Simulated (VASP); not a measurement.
# A VASP study of SiO2 (Cristobalite) (PBE): structure first, properties next, part 2 of 7

Aim: relax SiO2 (Cristobalite), then compute properties on the relaxed cell. The start is a cell from a database of measured crystal structures.

VASP 6.6.1; PBE; plane waves and PAW (Si, O).

So far, gap on the k-mesh (eV): step 2 (full relaxation (PBE)) 5.51.

The database entry behind the starting cell lists a temperature of 340 K, so it need not match the best structure at ambient conditions.

**3. Second relaxation**

The basis stayed that of the start cell while the cell moved. A rerun from the cell reached resets it; the error of the finite cutoff stays. The mesh changes with the cell too.

INCAR reads:

```
SYSTEM = SiO2
PREC = Accurate
ENCUT = 520
EDIFF = 1E-06
NELM = 100
ISMEAR = 0
SIGMA = 0.05
LREAL = .FALSE.
ALGO = Normal
GGA = PE
NBANDS = 44
LORBIT = 11
LWAVE = .FALSE.
LCHARG = .FALSE.
KPAR = 8
IBRION = 2
NSW = 60
ISIF = 3
EDIFFG = -0.01
```

POSCAR reads:

```
SiO2
1.0
    5.0872754644      0.0000000000      0.0000000000
    0.0000000000      5.0872754644      0.0000000000
    0.0000000000      0.0000000000      7.0950710064
Si O
4 8
Direct
    0.2939262699      0.2939262699      0.0000000000
    0.2060737301      0.7939262699      0.2500000000
    0.7060737301      0.7060737301      0.5000000000
    0.7939262699      0.2060737301      0.7500000000
    0.2414832675      0.0931000943      0.1740326250
    0.4068999057      0.7414832675      0.4240326250
    0.7585167325      0.9068999057      0.6740326250
    0.5931000943      0.2585167325      0.9240326250
    0.7414832675      0.4068999057      0.5759673750
    0.9068999057      0.7585167325      0.3259673750
    0.2585167325      0.5931000943      0.0759673750
    0.0931000943      0.2414832675      0.8259673750
```

KPOINTS reads:

```
Automatic mesh
0
Gamma
5 5 3
0 0 0
```

The projector-augmented-wave data sets are Si and O (PBE family, release 64).

The run is started by

```bash
$ mpirun -np 8 vasp_std
```

The program printed:

```text
[banner, memory and clock lines left out]
running    8 mpi-ranks, on    1 nodes
 distrk:  each k-point on    1 cores,    8 groups
 distr:  one band on    1 cores,    1 groups

 POSCAR found type information on POSCAR SiO
 POSCAR found :  2 types and      12 ions
 [... a notice as in an earlier step ...]

 LDA part: xc-table for (Slater+PW92), standard interpolation
 POSCAR, INCAR and KPOINTS ok, starting setup
 FFT: planning ... GRIDC
 FFT: planning ... GRID_SOFT
 FFT: planning ... GRID
 WAVECAR not read
 entering main loop
       N       E                     dE             d eps       ncg     rms          rms(c)
DAV:   1     0.420317285871E+03    0.42032E+03   -0.32559E+04  1064   0.131E+03
DAV:   2    -0.740314150847E+02   -0.49435E+03   -0.47854E+03  1352   0.314E+02
DAV:   3    -0.107397129644E+03   -0.33366E+02   -0.33202E+02  1296   0.867E+01
DAV:   4    -0.107853524968E+03   -0.45640E+00   -0.45548E+00  1328   0.111E+01
DAV:   5    -0.107861981060E+03   -0.84561E-02   -0.84479E-02  1280   0.148E+00    0.289E+01
DAV:   6    -0.949149470461E+02    0.12947E+02   -0.50534E+01  1236   0.324E+01    0.135E+01
DAV:   7    -0.949399483041E+02   -0.25001E-01   -0.14581E+00  1256   0.501E+00    0.498E+00
DAV:   8    -0.949284284989E+02    0.11520E-01   -0.69169E-02  1304   0.163E+00    0.196E+00
DAV:   9    -0.949390291868E+02   -0.10601E-01   -0.40983E-02  1208   0.120E+00    0.372E-01
DAV:  10    -0.949416647659E+02   -0.26356E-02   -0.47144E-03  1152   0.321E-01    0.125E-01
DAV:  11    -0.949415727782E+02    0.91988E-04   -0.13916E-03  1264   0.190E-01    0.213E-02
DAV:  12    -0.949415834444E+02   -0.10666E-04   -0.34220E-05  1224   0.304E-02    0.198E-02
DAV:  13    -0.949415874060E+02   -0.39616E-05   -0.97476E-06  1072   0.157E-02    0.375E-03
DAV:  14    -0.949415880774E+02   -0.67144E-06   -0.36396E-07   912   0.367E-03
   1 F= -.94941588E+02 E0= -.94941588E+02  d E =-.949416E+02
 curvature:   0.00 expect dE= 0.000E+00 dE for cont linesearch  0.000E+00
 trial: gam= 0.00000 g(F)=  0.348E-04 g(S)=  0.139E-03 ort = 0.000E+00 (trialstep = 0.100E+01)
 search vector abs. value=  0.174E-03
 bond charge predicted
       N       E                     dE             d eps       ncg     rms          rms(c)
DAV:   1    -0.949421376609E+02   -0.55025E-03   -0.21724E-02  1212   0.835E-01    0.181E-01
DAV:   2    -0.949416351651E+02    0.50250E-03   -0.16275E-03  1248   0.206E-01    0.401E-02
DAV:   3    -0.949416200341E+02    0.15131E-04   -0.10506E-04  1208   0.464E-02    0.194E-02
DAV:   4    -0.949416152171E+02    0.48170E-05   -0.72931E-06  1280   0.142E-02    0.997E-03
DAV:   5    -0.949416130084E+02    0.22087E-05   -0.19639E-06   872   0.728E-03    0.192E-03
DAV:   6    -0.949416127007E+02    0.30771E-06   -0.31911E-07   660   0.314E-03
   2 F= -.94941613E+02 E0= -.94941613E+02  d E =-.246233E-04
[...]
3 F= -.94941637E+02 E0= -.94941637E+02  d E =-.492137E-04
 curvature:  -0.30 expect dE=-0.189E-04 dE for cont linesearch -0.376E-08
 trial: gam= 0.35220 g(F)=  0.488E-04 g(S)=  0.138E-04 ort = 0.147E-05 (trialstep = 0.915E+00)
 search vector abs. value=  0.852E-04
 bond charge predicted
       N       E                     dE             d eps       ncg     rms          rms(c)
DAV:   1    -0.949416667384E+02   -0.28877E-04   -0.17372E-02  1072   0.712E-01    0.325E-02
DAV:   2    -0.949416880472E+02   -0.21309E-04   -0.33566E-04  1320   0.937E-02    0.160E-02
DAV:   3    -0.949416835083E+02    0.45389E-05   -0.52352E-06  1312   0.147E-02    0.847E-03
DAV:   4    -0.949416820882E+02    0.14201E-05   -0.44519E-06  1184   0.131E-02    0.129E-03
DAV:   5    -0.949416821247E+02   -0.36468E-07   -0.75362E-07   660   0.473E-03
   4 F= -.94941682E+02 E0= -.94941682E+02  d E =-.448335E-04
 trial-energy change:   -0.000045  1 .order   -0.000043   -0.000058   -0.000029
 step:   1.8514(harm=  1.8514)  dis= 0.00086  next Energy=   -94.941696 (dE=-0.584E-04)
 reached required accuracy - stopping structural energy minimisation
```

The job ended after 41 s (8 MPI ranks of AMD EPYC 7R43, shared host; peak memory 2.6 GiB; 5.3 min of CPU time).

From OUTCAR (step 3):

```text
  LATTYP: Found a simple tetragonal cell.
 ALAT       =     5.0872754644
 C/A-ratio  =     1.3946701051

 Found     12 irreducible k-points:

   k-points           NKPTS =     12   k-points in BZ     NKDIM =     12   number of bands    NBANDS=     44

   ENCUT  =  520.0 eV  38.22 Ry    6.18 a.u.   9.46  9.46 13.19*2*pi/ulx,y,z

   NELECT =      64.0000    total number of electrons

 E-fermi :  -0.0477

 k-point     1 :       0.0000    0.0000    0.0000
  band No.  band energies     occupation
    ...
     28      -1.4397      2.00000
     29      -0.9675      2.00000
     30      -0.5472      2.00000
     31      -0.5472      2.00000
     32      -0.3013      2.00000
     33       5.2027      0.00000
     34       8.3492      0.00000
     35       8.3492      0.00000
     36       8.5670      0.00000
     37       8.5670      0.00000
    ...

 k-point     2 :       0.2000    0.0000    0.0000
  band No.  band energies     occupation
    ...
     28      -1.4435      2.00000
     29      -1.0134      2.00000
     30      -0.6894      2.00000
     31      -0.5838      2.00000
     32      -0.4223      2.00000
     33       5.6025      0.00000
     34       8.4437      0.00000
     35       8.4586      0.00000
     36       8.5694      0.00000
     37       8.6765      0.00000
    ...

  Total       -0.0433650     -0.0433650      0.0322142      0.0000000      0.0000000      0.0000000
  in kB       -0.3780799     -0.3780799      0.2808609      0.0000000      0.0000000      0.0000000
  external PRESSURE =      -0.1584330 kB  Pullay stress =       0.0000000 kB

  energy-cutoff  :      520.00
  volume of cell :      183.77
      direct lattice vectors                 reciprocal lattice vectors
     5.087879790 -0.000000000 -0.000000000     0.196545524  0.000000000  0.000000000
     0.000000000  5.087879790  0.000000000     0.000000000  0.196545524  0.000000000
    -0.000000000  0.000000000  7.098923950     0.000000000  0.000000000  0.140866420

 POSITION                                       TOTAL-FORCE (eV/Angst)
 -----------------------------------------------------------------------------------
      1.49541      1.49541     -0.00000         0.003825      0.003825     -0.000000
      1.04853      4.03935      1.77473        -0.003825      0.003825     -0.000000
      3.59247      3.59247      3.54946        -0.003825     -0.003825     -0.000000
      4.03935      1.04853      5.32419         0.003825     -0.003825     -0.000000
      1.22796      0.47373      1.23497        -0.004185     -0.006518     -0.002329
      2.07021      3.77190      3.00970         0.006518     -0.004185     -0.002329
      3.85992      4.61415      4.78444         0.004185      0.006518     -0.002329
      3.01767      1.31598      6.55917        -0.006518      0.004185     -0.002329
      3.77190      2.07021      4.08922        -0.004185      0.006518      0.002329
      4.61415      3.85992      2.31449         0.006518      0.004185      0.002329
      1.31598      3.01767      0.53976         0.004185     -0.006518      0.002329
      0.47373      1.22796      5.86395        -0.006518     -0.004185      0.002329
 -----------------------------------------------------------------------------------
    total drift:                                0.000000     -0.000000      0.000000

  FREE ENERGIE OF THE ION-ELECTRON SYSTEM (eV)
  ---------------------------------------------------
  free  energy   TOTEN  =       -94.9416821247 eV

  energy  without entropy=      -94.9416821247  energy(sigma->0) =      -94.94168212

 total charge
# of ion       s       p       d       tot
------------------------------------------
    1        0.635   0.978   0.000   1.613
    2        0.635   0.978   0.000   1.613
    3        0.635   0.978   0.000   1.613
    4        0.635   0.978   0.000   1.613
    5        1.546   3.692   0.000   5.238
    6        1.546   3.692   0.000   5.238
    7        1.546   3.692   0.000   5.238
    8        1.546   3.692   0.000   5.238
    9        1.546   3.692   0.000   5.238
   10        1.546   3.692   0.000   5.238
   11        1.546   3.692   0.000   5.238
   12        1.546   3.692   0.000   5.238
--------------------------------------------------
tot         14.911  33.444   0.000  48.355

[... 4 parts as in an earlier step ...]

[... 7 further parts left out ...]
```

CONTCAR:

```
SiO2
   1.00000000000000
     5.0878797898122636   -0.0000000000000000   -0.0000000000000000
     0.0000000000000000    5.0878797898122636    0.0000000000000000
    -0.0000000000000000    0.0000000000000000    7.0989239503274622
  Si              O
     4     8
Direct
     0.2939156551893921    0.2939156551893921    0.0000000000000000
     0.2060843448106079    0.7939156551893922    0.2500000000000000
     0.7060843448106078    0.7060843448106078    0.5000000000000000
     0.7939156551893922    0.2060843448106079    0.7500000000000000
     0.2413494516810847    0.0931097109645730    0.1739663311747869
     0.4068902890354270    0.7413494516810847    0.4239663311747869
     0.7586505483189153    0.9068902890354270    0.6739663311747869
     0.5931097109645730    0.2586505483189153    0.9239663311747869
     0.7413494516810847    0.4068902890354270    0.5760336688252131
     0.9068902890354270    0.7586505483189153    0.3260336688252131
     0.2586505483189153    0.5931097109645730    0.0760336688252131
     0.0931097109645730    0.2413494516810847    0.8260336688252131
```

Little changed from the start: no atom moved by 0.005 Å and no cell edge by 0.1 %.

A gap read on the k-mesh alone can miss the band edges.

Numbers from this step:

```yaml
irreducible_k_points: 12
free_energy_toten: -94.9417 eV
fermi_energy: -0.0477 eV
pressure: -0.01584 GPa
scf_cycles_over_all_ionic_steps: 29
gap_on_the_k_mesh: 5.504 eV
least_direct_gap_on_the_k_mesh: 5.504 eV
```

It ends with a largest force of 0.008 eV/Å and a pressure of -0.02 GPa. The volume moved by only 0.08 %, so the volume is settled.

(Continued in part 3 of 7.)

[Lines on the potential files, build, host, timing and source positions are cut from VASP's logs without a mark.]

[Logs are printed without paths, hosts, clocks, repeated set-up lines and the standing remarks that a program may print on its own settings, such as how far it seeks lower states.]

[Hosts, paths, dates, database ids (printed as entryN), source tags and the programs' standing remarks are cut or masked in the printed files.]

[A measured line is paired with the nearest computed mode of its activity, which favours agreement.]

[In band tables of VASP the shares of atoms and orbitals are scaled to a sum of 1 inside the atoms' spheres.]
